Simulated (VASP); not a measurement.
# Sr2SO (R-3m) in VASP: notebook

The runs below take Sr2SO through single point, with PBE, BLYP.

Everything below comes from runs of VASP 6.6.1. Logs are shortened: lines on timing, memory, paths and dates and some standing lists are left out, and cuts for length are marked.

## 1. The structure

Symmetry: R-3m, No. 166, trigonal system. Conventional cell: a = 3.959 Å, b = 3.959 Å, c = 19.694 Å, α = 90.00°, β = 90.00°, γ = 120.00°. Around O (site symmetry -3m) lie 6 Sr at 2.70 Å. Around S (site symmetry -3m) lie 6 Sr at 2.94 Å. Sr (site symmetry 3m) has 3 O at 2.70 Å and 3 S at 2.94 Å as nearest neighbours.

The cell was built by a generator and needn't be a form met in nature.

## 2. Single point, PBE (strain xx of +0.005, ions relaxed)

File INCAR:

```
SYSTEM = Sr2SO
ALGO = Normal ; EDIFF = 1E-6
ENCUT = 520 ; GGA = PE
ISIF = 2 ; ISMEAR = 0
LASPH = .True. ; LCHARG = .True.
LELF = .True. ; LREAL = .False.
LVHAR = .True. ; LWAVE = .False.
NBANDS = 24 ; NELM = 60
PREC = Accurate ; SIGMA = 0.01
```

File KPOINTS:

```
k-points
0
Gamma
  6 6 6
  0 0 0
```

File POSCAR:

```
Sr2SO
1.0
    1.9893653557      1.1428463917      6.5645523420
   -1.9893653557      1.1428463917      6.5645523420
    0.0000000000     -2.2856927833      6.5645523420
O S Sr
1 1 2
Direct
    1.0000000000      0.0000000000      0.0000000000
    0.5000000000      0.5000000000      0.5000000000
    0.2594846786      0.2594846786      0.2619051948
    0.7405153214      0.7405153214      0.7380948052
```

Potentials or basis: VASP PAW PBE potentials, release 64 (O, S, Sr_sv).

Started as:

```sh
> cat potpaw_PBE.64/O/POTCAR potpaw_PBE.64/S/POTCAR potpaw_PBE.64/Sr_sv/POTCAR > POTCAR
> mpirun -np 1 vasp_std > vasp.out
```

OUTCAR:

```text
SYSTEM = Sr2SO
   EDIFF = 1E-6
   ENCUT = 520
   GGA = PE
   ISIF = 2
   ISMEAR = 0
   LASPH = .True.
   LREAL = .False.
   NELM = 60
   PREC = Accurate

 ion  position               nearest neighbor table
   1  0.000  0.000  0.000-   4 2.70   3 2.70   4 2.71   4 2.71   3 2.71   3 2.71
   2  0.500  0.500  0.500-   3 2.94   4 2.94   3 2.94   3 2.94   4 2.94   4 2.94
   3  0.259  0.259  0.262-   1 2.70   1 2.71   1 2.71   2 2.94   2 2.94   2 2.94   4 3.68   4 3.68
                             4 3.68   4 4.33   4 4.35   4 4.35
   4  0.741  0.741  0.738-   1 2.70   1 2.71   1 2.71   2 2.94   2 2.94   2 2.94   3 3.68   3 3.68
                             3 3.68   3 4.33   3 4.35   3 4.35

  LATTYP: Found a base centered monoclinic cell.
 ALAT       =     6.8570783500
 B/A-ratio  =     0.5802370205
 C/A-ratio  =     1.0137110714
 COS(beta)  =    -0.3288247931

  Lattice vectors:

 A1 = (   1.9893653557,   3.4285391750,   0.0000000000)
 A2 = (  -1.9893653557,   3.4285391750,   0.0000000000)
 A3 = (   0.0000000000,  -2.2856927833,   6.5645523420)

Analysis of symmetry for initial positions (statically):
=====================================================================
 Subroutine PRICEL returns:
 Original cell was already a primitive cell.

 Routine SETGRP: Setting up the symmetry group for a
 base centered monoclinic supercell.

 Subroutine GETGRP returns: Found  4 space group operations
 (whereof  4 operations were pure point group operations)
 out of a pool of  4 trial point group operations.

The static configuration has the point symmetry C_2h.

Analysis of symmetry for dynamics (positions and initial velocities):
=====================================================================
 Subroutine PRICEL returns:
 Original cell was already a primitive cell.

 Routine SETGRP: Setting up the symmetry group for a
 base centered monoclinic supercell.

 Subroutine GETGRP returns: Found  4 space group operations
 (whereof  4 operations were pure point group operations)
 out of a pool of  4 trial point group operations.

The dynamic configuration has the point symmetry C_2h.

 Subroutine INISYM returns: Found  4 space group operations
 (whereof  4 operations are pure point group operations),
 and found     1 'primitive' translations

----------------------------------------------------------------------------------------

                                     Primitive cell
[... 90 lines left out ...]
   LNONCOLLINEAR =      F non collinear calculations
   LSORBIT =      F    spin-orbit coupling
   LASPH  =      T    aspherical Exc in radial PAW
   ENCUT  =  520.0 eV  38.22 Ry    6.18 a.u.  12.93 12.93 12.92*2*pi/ulx,y,z
   NELM   =     60;   NELMIN=  2; NELMDL= -5     # of ELM steps
   EDIFF  = 0.1E-05   stopping-criterion for ELM
   LREAL  =      F    real-space projection
   EDIFFG = 0.1E-04   stopping-criterion for IOM
   NSW    =      0    number of steps for IOM
   IBRION =     -1    ionic relax: 0-MD 1-quasi-New 2-CG
   NFREE  =      0    steps in history (QN), initial steepest desc. (CG)
   ISIF   =      2    stress and relaxation
   ISYM   =      2    0-nonsym 1-usesym 2-fastsym
   POTIM  = 0.5000    time-step for ionic-motion
   TEBEG  =    0.0;   TEEND  =   0.0 temperature during run
   PSTRESS=    0.0 pullay stress
   NELECT =      32.0000    total number of electrons
   NUPDOWN=      -1.0000    fix difference up-down
   EMIN   =  10.00;   EMAX   =-10.00  energy-range for DOS
   EFERMI =   0.00;   METHOD = LEGACY
   ISMEAR =     0;   SIGMA  =   0.01  broadening in eV -4-tet -1-fermi 0-gaus
   EFERMI_NEDOS =   21; number of points for ismear=-14 and -15
   IALGO  =     38    algorithm
   IMIX   =      4    mixing-type and parameters
     AMIX     =   0.40;   BMIX     =  1.00
     AMIX_MAG =   1.60;   BMIX_MAG =  1.00
  volume/ion in A,a.u.               =      22.39       151.08
  Fermi-wavevector in a.u.,A,eV,Ry     =   1.161730  2.195352 18.362651  1.349617
  Thomas-Fermi vector in A             =   2.298299
   LORBIT       =      0    0 simple, 1 ext, 2 COOP (PROOUT), +10 PAW based schemes
   GGA     = PE    functional components
   LHFCALC =     F    Hartree Fock is set to
   AEXX    =    0.0000 exact exchange contribution
   IVDW    =     0    specifies the selected vdW correction
   LEPSILON=     F    determine dielectric tensor
   LRPA    =     F    only Hartree local field effects (RPA)
 non-spin polarized calculation
 Gauss-broadening in eV      SIGMA  =   0.01
  energy-cutoff  :      520.00
  volume of cell :       89.55
 maximum number of plane-waves:      2437
 NGX is ok and might be reduce to    54
   NGX = 25   NGY = 25   NGZ = 25

 number of electron      31.9999999 magnetization

 Free energy of the ion-electron system (eV)
  ---------------------------------------------------
  ext. energy  EPLUGINS =         0.00000000
  ---------------------------------------------------
  free energy    TOTEN  =       -21.70550829 eV

  energy without entropy =      -21.70550829  energy(sigma->0) =      -21.70550829

 E-fermi :   2.1452     XC(G=0):  -9.3359

 val. band max:        2.0897868864   @ k =   0.0000   0.0000   0.0000
 cond. band min:       4.5343387661   @ k =   0.5000   0.5000   0.0000
 fundamental gap:      2.4445518797
 Fermi energy:         2.1451570733

 k-point     1 :       0.0000    0.0000    0.0000
  band No.  band energies     occupation
      1     -31.3944      2.00000
      2     -31.3323      2.00000
      3     -14.4335      2.00000
      4     -13.2998      2.00000
      5     -13.2958      2.00000
      6     -13.2462      2.00000
[... 637 lines left out ...]
     23       9.3184      0.00000
     24       9.4521      0.00000

 [... further k-points ...]
[... 5 lines left out ...]
  --------------------------------------------------------------------------------------
  -------------------------------------------------------------------------------------
  Total       -0.1338147      0.0224061      0.0432131      0.0000000      0.0052019      0.0000000
  in kB       -2.3941739      0.4008827      0.7731564      0.0000000      0.0930704      0.0000000
  external PRESSURE =      -0.4067116 kB  Pullay stress =       0.0000000 kB

 VOLUME and BASIS-vectors are now :
 -----------------------------------------------------------------------------
  energy-cutoff  :      520.00
  volume of cell :       89.55
      direct lattice vectors                 reciprocal lattice vectors
     1.989365356  1.142846392  6.564552342     0.251336437  0.145834705  0.050777771
    -1.989365356  1.142846392  6.564552342    -0.251336437  0.145834705  0.050777771
     0.000000000 -2.285692783  6.564552342     0.000000000 -0.291669410  0.050777771

 POSITION                                       TOTAL-FORCE (eV/Angst)
 -----------------------------------------------------------------------------------
      0.00000      0.00000      0.00000         0.000000     -0.000000     -0.000000
      0.00000      0.00000      9.84683         0.000000     -0.000000      0.000000
      0.00000     -0.00553      5.12609         0.000000      0.000186     -0.002555
      0.00000      0.00553     14.56757         0.000000     -0.000186      0.002555
 -----------------------------------------------------------------------------------
    total drift:                               -0.000000     -0.000000      0.000000

  FREE ENERGIE OF THE ION-ELECTRON SYSTEM (eV)
  ---------------------------------------------------
  free  energy   TOTEN  =       -21.7055082911 eV

  energy  without entropy=      -21.7055082911  energy(sigma->0) =      -21.70550829
```

OSZICAR:

```text
N       E                     dE             d eps       ncg     rms          rms(c)
DAV:   1     0.169537885097E+03    0.16954E+03   -0.15185E+04  3264   0.122E+03
DAV:   2    -0.122834377710E+02   -0.18182E+03   -0.17030E+03  4320   0.264E+02
DAV:   3    -0.240048041079E+02   -0.11721E+02   -0.11633E+02  5064   0.581E+01
DAV:   4    -0.243998239258E+02   -0.39502E+00   -0.39465E+00  4776   0.877E+00
DAV:   5    -0.244048810079E+02   -0.50571E-02   -0.50568E-02  4672   0.108E+00    0.216E+01
DAV:   6    -0.218789543753E+02    0.25259E+01   -0.12732E+01  3776   0.159E+01    0.207E+01
DAV:   7    -0.217020112799E+02    0.17694E+00   -0.11542E+00  4624   0.636E+00    0.127E+01
DAV:   8    -0.217030355021E+02   -0.10242E-02   -0.32029E-01  4096   0.370E+00    0.817E-01
DAV:   9    -0.217041666624E+02   -0.11312E-02   -0.24680E-02  5424   0.880E-01    0.339E-01
DAV:  10    -0.217048481501E+02   -0.68149E-03   -0.30209E-03  3936   0.316E-01    0.163E-01
DAV:  11    -0.217053489345E+02   -0.50078E-03   -0.45080E-04  4208   0.125E-01    0.888E-02
DAV:  12    -0.217055034283E+02   -0.15449E-03   -0.14574E-04  3896   0.671E-02    0.272E-02
DAV:  13    -0.217055068644E+02   -0.34360E-05   -0.92787E-06  4792   0.186E-02    0.152E-02
DAV:  14    -0.217055082790E+02   -0.14146E-05   -0.34268E-06  3664   0.104E-02    0.451E-03
DAV:  15    -0.217055082911E+02   -0.12054E-07   -0.26702E-07  2968   0.340E-03
   1 F= -.21705508E+02 E0= -.21705508E+02  d E =-.126509E-17
```

Wall time 5.1 min (1 thread of Intel Xeon Platinum 8488C (Sapphire Rapids), shared host); peak memory 0.45 GiB.

What came out:

- Free energy: -21.7055 eV
- Pressure: 0.0 GPa
- Band gap on the k mesh: 2.44 eV, indirect (least direct gap 2.89 eV)

Forces in eV/Å, atoms in the order of the input:
```
O    0.000  0.000  0.000
S    0.000  0.000  0.000
Sr   0.000  0.000 -0.003
Sr   0.000  0.000  0.003
```

Stress tensor (GPa, compression positive):
```
-0.24  0.00  0.00
 0.00  0.04  0.01
 0.00  0.01  0.08
```

Levels at points of the mesh, in eV from the valence-band top:
| k point | band 14 | band 15 | band 16 | band 17 | band 18 | band 19 |
| --- | --- | --- | --- | --- | --- | --- |
| (0.00, 0.00, 0.00) | -0.39 | -0.02 | 0.00 | 3.00 | 4.68 | 4.75 |
| (0.50, 0.00, 0.00) | -1.24 | -1.15 | -0.61 | 3.85 | 3.90 | 5.57 |
| (0.50, 0.50, 0.00) | -1.23 | -0.68 | -0.46 | 2.44 | 5.76 | 5.87 |
| (0.00, 0.00, 0.50) | -1.25 | -1.15 | -0.64 | 3.85 | 3.90 | 5.55 |
| (0.50, 0.00, 0.50) | -1.23 | -0.69 | -0.44 | 2.46 | 5.75 | 5.87 |
| (0.50, 0.50, 0.50) | -1.29 | -0.30 | -0.27 | 3.96 | 4.67 | 5.60 |

## 3. Single point, BLYP

File INCAR:

```
SYSTEM = Sr2SO
AGGAC    = 1.0          
AGGAX    = 1.0          
ALDAC    = 0.0          
ALDAX    = 1.0          
ALGO     = Normal         ! electronic algorithm
EDIFF    = 1E-7           ! SCF threshold, eV
ENCUT    = 520            ! plane-wave cutoff, eV
GGA      = B5             ! functional
ISIF     = 2              ! what is computed and relaxed
ISMEAR   = 0              ! smearing method
LASPH    = .True.         ! aspherical terms in the spheres
LCHARG   = .False.        ! write CHGCAR
LREAL    = .False.        ! projectors in reciprocal space
LWAVE    = .False.        ! write WAVECAR
NBANDS   = 24             ! bands
NELM     = 80             ! most SCF steps
PREC     = Accurate       ! precision mode
SIGMA    = 0.01           ! smearing width, eV
```

File KPOINTS:

```
k-points
0
Gamma
  9 9 9
  0 0 0
```

File POSCAR:

```
Sr2SO
1.0
    1.9794680156      1.1428463917      6.5645523420
   -1.9794680156      1.1428463917      6.5645523420
    0.0000000000     -2.2856927833      6.5645523420
O S Sr
1 1 2
Direct
    1.0000000000      0.0000000000      0.0000000000
    0.5000000000      0.5000000000      0.5000000000
    0.2603313032      0.2603313032      0.2603313032
    0.7396686968      0.7396686968      0.7396686968
```

Potentials or basis: VASP PAW PBE potentials, release 64 (O, S, Sr_sv).

Started as:

```sh
> cat potpaw_PBE.64/O/POTCAR potpaw_PBE.64/S/POTCAR potpaw_PBE.64/Sr_sv/POTCAR > POTCAR
> mpirun -np 1 vasp_std > vasp.out
```

It took 6.8 min on 1 thread of Intel Xeon Platinum 8488C (Sapphire Rapids), shared host; peak memory 0.49 GiB.

It converged, with:

| Quantity | Value |
| --- | --- |
| Free energy | -20.2145 eV |
| Pressure | 2.6 GPa |
| Largest force | 0.036 eV/Å |
| Band gap on the k mesh | 2.59 eV, indirect (least direct gap 3.01 eV) |

Forces in eV/Å, atoms in the order of the input:
```
O    0.000  0.000  0.000
S    0.000  0.000  0.000
Sr   0.000  0.000  0.036
Sr   0.000  0.000 -0.036
```

Levels at points of the mesh, in eV from the valence-band top:
| k point | band 12 | band 13 | band 14 | band 15 | band 16 | band 17 | band 18 | band 19 | band 20 | band 21 |
| --- | --- | --- | --- | --- | --- | --- | --- | --- | --- | --- |
| (0.00, 0.00, 0.00) | -1.50 | -1.50 | -0.42 | 0.00 | 0.00 | 3.20 | 4.72 | 4.76 | 4.76 | 5.72 |

Caveat: the PAW data sets were made with another functional, which shifts forces and pressure a little; an odd mesh through Γ misses points on the zone boundary, where band edges often lie.
